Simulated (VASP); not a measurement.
# CrMo4 in VASP: single point with PBE

Aim: the single point of CrMo4 with PBE.

All numbers are computed with VASP 6.6.1; they aren't measurements. Logs are shortened: lines on timing, memory, paths and dates and some standing lists are left out, and cuts for length are marked.

**1. The cell of the first run**

The cell holds a slab with vacuum, 10 atoms: a = 4.455 Å, b = 3.150 Å, c = 25.779 Å, α = 90.00°, β = 90.00°, γ = 90.00°.

**2. Single point, PBE, collinear spin, antiferromagnetic start**

The input, INCAR:

```
SYSTEM = CrMo4
ALGO = Normal
DIPOL = 0.5 0.5 0.502
EDIFF = 1E-7
ENCUT = 520
GGA = PE
IDIPOL = 3
ISIF = 2
ISMEAR = -1
ISPIN = 2
KPAR = 4
LASPH = .True.
LCHARG = .True.
LDIPOL = .True.
LMAXMIX = 4
LORBIT = 11
LREAL = .False.
LVACPOTAV = .True.
LVHAR = .True.
LWAVE = .False.
MAGMOM = 0 0 0 0 0 0 0 0 3 -3
NBANDS = 83
NELM = 150
PREC = Accurate
SIGMA = 0.1
```

The input, KPOINTS:

```
k-points
0
Gamma
  6 9 1
  0 0 0
```

The input, POSCAR:

```
CrMo4
1.0
    4.4547727215      0.0000000000      0.0000000000
    0.0000000000      3.1500000000      0.0000000000
    0.0000000000      0.0000000000     25.7793735128
Mo Cr
8 2
Direct
    0.0000000000      0.0000000000      0.3297209684
    0.5000000000      0.5000000000      0.3297209684
    0.0000000000      0.5000000000      0.4161228494
    0.5000000000      0.0000000000      0.4161228494
    0.0000000000      0.0000000000      0.5032176356
    0.5000000000      0.5000000000      0.5032176260
    0.0000000000      0.5000000000      0.5898519165
    0.5000000000      0.0000000000      0.5898518994
    0.0000000000      0.0000000000      0.6698934473
    0.5000000000      0.5000000000      0.6698934357
```

Potentials or basis: VASP PAW PBE potentials, release 64 (Mo_sv, Cr_pv).

Command:

```
> cat potpaw_PBE.64/Mo_sv/POTCAR potpaw_PBE.64/Cr_pv/POTCAR > POTCAR
> mpirun -np 4 vasp_std > vasp.out
```

OUTCAR:

```text
SYSTEM = CrMo4
   EDIFF = 1E-7
   ENCUT = 520
   GGA = PE
   ISIF = 2
   ISMEAR = -1
   ISPIN = 2
   LASPH = .True.
   LORBIT = 11
   LREAL = .False.
   NELM = 150
   PREC = Accurate

 ion  position               nearest neighbor table
   1  0.000  0.000  0.330-   2 2.73   2 2.73   2 2.73   2 2.73   3 2.73   3 2.73   4 3.15   4 3.15

   2  0.500  0.500  0.330-   1 2.73   1 2.73   1 2.73   1 2.73   4 2.73   4 2.73   3 3.15   3 3.15

   3  0.000  0.500  0.416-   4 2.73   4 2.73   4 2.73   4 2.73   1 2.73   1 2.73   5 2.74   5 2.74
                             2 3.15   2 3.15   6 3.16   6 3.16
   4  0.500  0.000  0.416-   3 2.73   3 2.73   3 2.73   3 2.73   2 2.73   2 2.73   6 2.74   6 2.74
                             1 3.15   1 3.15   5 3.16   5 3.16
   5  0.000  0.000  0.503-   6 2.73   6 2.73   6 2.73   6 2.73   7 2.73   7 2.73   3 2.74   3 2.74
                             8 3.15   8 3.15   4 3.16   4 3.16
   6  0.500  0.500  0.503-   5 2.73   5 2.73   5 2.73   5 2.73   8 2.73   8 2.73   4 2.74   4 2.74
                             7 3.15   7 3.15   3 3.16   3 3.16
   7  0.000  0.500  0.590-   9 2.60   9 2.60   8 2.73   8 2.73   8 2.73   8 2.73   5 2.73   5 2.73
                            10 3.04  10 3.04   6 3.15   6 3.15
   8  0.500  0.000  0.590-  10 2.60  10 2.60   7 2.73   7 2.73   7 2.73   7 2.73   6 2.73   6 2.73
                             9 3.04   9 3.04   5 3.15   5 3.15
   9  0.000  0.000  0.670-   7 2.60   7 2.60  10 2.73  10 2.73  10 2.73  10 2.73   8 3.04   8 3.04

  10  0.500  0.500  0.670-   8 2.60   8 2.60   9 2.73   9 2.73   9 2.73   9 2.73   7 3.04   7 3.04

  LATTYP: Found a simple orthorhombic cell.
 ALAT       =     3.1500000000
 B/A-ratio  =     1.4142135624
 C/A-ratio  =     8.1839280993

  Lattice vectors:

 A1 = (   0.0000000000,  -3.1500000000,   0.0000000000)
 A2 = (   4.4547727215,   0.0000000000,   0.0000000000)
 A3 = (   0.0000000000,   0.0000000000,  25.7793735128)

Analysis of symmetry for initial positions (statically):
=====================================================================
 Subroutine PRICEL returns following result:

  LATTYP: Found a base centered orthorhombic cell.
 ALAT       =     3.1500000000
 B/A-ratio  =     1.4142135624
 C/A-ratio  =     8.1839280993
[... 12 lines left out ...]
 Subroutine GETGRP returns: Found  4 space group operations
 (whereof  4 operations were pure point group operations)
 out of a pool of  8 trial point group operations.

The static configuration has the point symmetry C_2v.

Analysis of symmetry for dynamics (positions and initial velocities):
=====================================================================
 Subroutine PRICEL returns following result:
[... 206 lines left out ...]
 fundamental gap:      0.0249157955
 Fermi energy:         2.4676815343

 spin component 1

 k-point     1 :       0.0000    0.0000    0.0000
  band No.  band energies     occupation
      1     -58.7854      1.00000
      2     -58.6799      1.00000
      3     -58.5637      1.00000
      4     -58.5367      1.00000
      5     -58.5050      1.00000
      6     -58.4435      1.00000
[... 1649 lines left out ...]
     79       4.2960      0.00000
     80       4.2960      0.00000
 Fermi energy:         2.4676815343

 spin component 2

 k-point     1 :       0.0000    0.0000    0.0000
  band No.  band energies     occupation
      1     -58.7854      1.00000
      2     -58.6799      1.00000
      3     -58.5637      1.00000
      4     -58.5367      1.00000
      5     -58.5050      1.00000
      6     -58.4435      1.00000
[... 1649 lines left out ...]
     79       4.2960      0.00000
     80       4.2960      0.00000
 [bands above 80 left out]

------------------------ aborting loop because EDIFF is reached ----------------------------------------

  FORCE on cell =-STRESS in cart. coord.  units (eV):
  Direction    XX          YY          ZZ          XY          YZ          ZX
  --------------------------------------------------------------------------------------
  -------------------------------------------------------------------------------------
  Total       -9.5527783     -9.8221040     -5.5967358      0.0000000      0.0000000      0.0000000
  in kB      -42.3089082    -43.5017419    -24.7877395      0.0000000      0.0000000      0.0000000
  external PRESSURE =     -36.8661299 kB  Pullay stress =       0.0000000 kB

 VOLUME and BASIS-vectors are now :
 -----------------------------------------------------------------------------
  energy-cutoff  :      520.00
  volume of cell :      361.75
      direct lattice vectors                 reciprocal lattice vectors
     4.454772722  0.000000000  0.000000000     0.224478343  0.000000000  0.000000000
     0.000000000  3.150000000  0.000000000     0.000000000  0.317460317  0.000000000
     0.000000000  0.000000000 25.779373513     0.000000000  0.000000000  0.038790702

 POSITION                                       TOTAL-FORCE (eV/Angst)
 -----------------------------------------------------------------------------------
      0.00000      0.00000      8.50000        -0.000000     -0.000000      0.531709
      2.22739      1.57500      8.50000         0.000000     -0.000000      0.531709
      0.00000      1.57500     10.72739        -0.000000     -0.000000     -0.561808
      2.22739      0.00000     10.72739         0.000000     -0.000000     -0.561808
      0.00000      0.00000     12.97264        -0.000000      0.000000     -0.101047
      2.22739      1.57500     12.97264         0.000000      0.000000     -0.101047
      0.00000      1.57500     15.20601        -0.000000     -0.000000      1.072513
      2.22739      0.00000     15.20601        -0.000000     -0.000000      1.072513
      0.00000      0.00000     17.26943        -0.000000     -0.000000     -0.941367
      2.22739      1.57500     17.26943        -0.000000     -0.000000     -0.941367
 -----------------------------------------------------------------------------------
    total drift:                                0.000000      0.000000      0.001918

  FREE ENERGIE OF THE ION-ELECTRON SYSTEM (eV)
  ---------------------------------------------------
  free  energy   TOTEN  =      -100.7925203960 eV

  energy  without entropy=     -100.4441767960  energy(sigma->0) =     -100.61834860

 vacuum level on the upper side and lower side of the slab         6.888         7.133

 total charge

# of ion       s       p       d       tot
------------------------------------------
    1        2.373   6.128   3.881  12.382
    2        2.373   6.128   3.881  12.382
    3        2.378   6.203   3.898  12.479
    4        2.378   6.203   3.898  12.479
    5        2.377   6.201   3.913  12.492
    6        2.377   6.201   3.913  12.492
    7        2.381   6.200   3.907  12.489
    8        2.381   6.200   3.907  12.489
    9        0.370   6.206   4.075  10.651
   10        0.370   6.206   4.075  10.651
--------------------------------------------------
tot         19.760  61.876  39.349 120.985

 magnetization (x)

# of ion       s       p       d       tot
------------------------------------------
    1       -0.000  -0.000  -0.000  -0.000
    2        0.000   0.000   0.000   0.000
    3        0.000  -0.000   0.000   0.000
    4       -0.000   0.000  -0.000  -0.000
    5        0.000   0.000   0.000   0.000
    6       -0.000  -0.000  -0.000  -0.000
    7       -0.000  -0.000   0.000   0.000
    8        0.000   0.000  -0.000  -0.000
    9        0.000  -0.000  -0.000  -0.000
   10       -0.000   0.000   0.000   0.000
--------------------------------------------------
tot          0.000   0.000   0.000   0.000
```

stdout:

```text
POSCAR found type information on POSCAR MoCr
 POSCAR found :  2 types and      10 ions
 scaLAPACK will be used
 LDA part: xc-table for (Slater+PW92), standard interpolation
 POSCAR, INCAR and KPOINTS ok, starting setup
 FFT: planning ... GRIDC
 FFT: planning ... GRID_SOFT
 FFT: planning ... GRID
 WAVECAR not read
 entering main loop
 -----------------------------------------------------------------------------
|                                                                             |
|           W    W    AA    RRRRR   N    N  II  N    N   GGGG   !!!           |
|           W    W   A  A   R    R  NN   N  II  NN   N  G    G  !!!           |
|           W    W  A    A  R    R  N N  N  II  N N  N  G       !!!           |
|           W WW W  AAAAAA  RRRRR   N  N N  II  N  N N  G  GGG   !            |
|           WW  WW  A    A  R   R   N   NN  II  N   NN  G    G                |
|           W    W  A    A  R    R  N    N  II  N    N   GGGG   !!!           |
|                                                                             |
|     Did not find any points to average over, which means that no vacuum     |
|     field-free region was found. Please increase the size of  your cell     |
|     in the dimension of the dipole correction to obtain accurate            |
|     workfunction values.                                                    |
|                                                                             |
 -----------------------------------------------------------------------------
```

Run time: 30 min. Hardware: 4 MPI ranks of Intel Xeon Platinum 8488C (Sapphire Rapids), shared host; peak memory 1.1 GiB.

What came out:

```yaml
Free_energy: -100.7925 eV
Largest_force: 1.073 eV/Å
Band_gap_on_the_k_mesh: zero (filled and empty bands overlap)
Net_moment: 0.00 μB per cell
Valence_electrons_inside_the_program's_atomic_spheres: Mo 12.38, 12.48, 12.49; Cr 10.65
```

Forces in eV/Å, atoms in the order of the input:
```
Mo   0.000  0.000  0.532
Mo   0.000  0.000  0.532
Mo   0.000  0.000 -0.562
Mo   0.000  0.000 -0.562
Mo   0.000  0.000 -0.101
Mo   0.000  0.000 -0.101
Mo   0.000  0.000  1.073
Mo   0.000  0.000  1.073
Cr   0.000  0.000 -0.941
Cr   0.000  0.000 -0.941
```

Caveat: the starting moments collapsed, and a magnetic state may lie lower.
